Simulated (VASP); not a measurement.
All values below come from PBE GGA + U (Dudarev), VASP's PBE PAW potentials (set 64) (plane waves; VASP).

The input files of a VASP run:

**POSCAR**
```
VN
1
    0.0000000000     2.1114000000     2.1114000000
    2.1114000000     0.0000000000     2.1114000000
    2.1114000000     2.1114000000     0.0000000000
V N
1 1
Direct
  0.0000000000   0.0000000000   0.0000000000
  0.5000000000   0.5000000000   0.5000000000
```

KPOINTS:
```
Automatic mesh
0
Gamma
13 13 13
0 0 0
```

**INCAR**
```
! general
SYSTEM    = VN
PREC      = Accurate
ENCUT     = 520
LREAL     = F
LASPH     = T

! electronic loop
EDIFF     = 1E-6
NELM      = 100
ALGO      = Normal
LMAXMIX   = 4

! smearing
ISMEAR    = 1
SIGMA     = 0.1

! functional
GGA       = PE

! DFT+U
LDAU      = T
LDAUTYPE  = 2
LDAUL     = 2 -1
LDAUU     = 4.0 0
LDAUJ     = 0 0
LDAUPRINT = 1

! ions
ISIF      = 2

! output
LWAVE     = F
LCHARG    = F
LORBIT    = 10
```

POTCAR, in this order: V_sv N (PBE.64 set). Program: vasp_std.

### Question
What will the output report for the number of irreducible k-points (NKPTS), number of bands (NBANDS), largest plane-wave count, number of space-group operations, FFT grid (NGX, NGY, NGZ)?

### Answer

```yaml
number of irreducible k-points (NKPTS): 84
number of bands (NBANDS): 13
largest_plane_wave_count: 532
number_of_space_group_operations: 48
FFT grid (NGX, NGY, NGZ): 24 × 24 × 24
```

The compound is VN in the rock salt structure, which distorts at low temperature. The cell was not relaxed at this level. The run is one of a series of settings (LDAU = .TRUE., LDAUJ = 0 0, LDAUL = 2 -1, LDAUTYPE = 2, LDAUU = 4.0 0 against the base run), some of them coarse on purpose. The run is not spin-polarised, so no magnetic state was tried. VASP warned that the highest band is occupied, so more bands are needed.
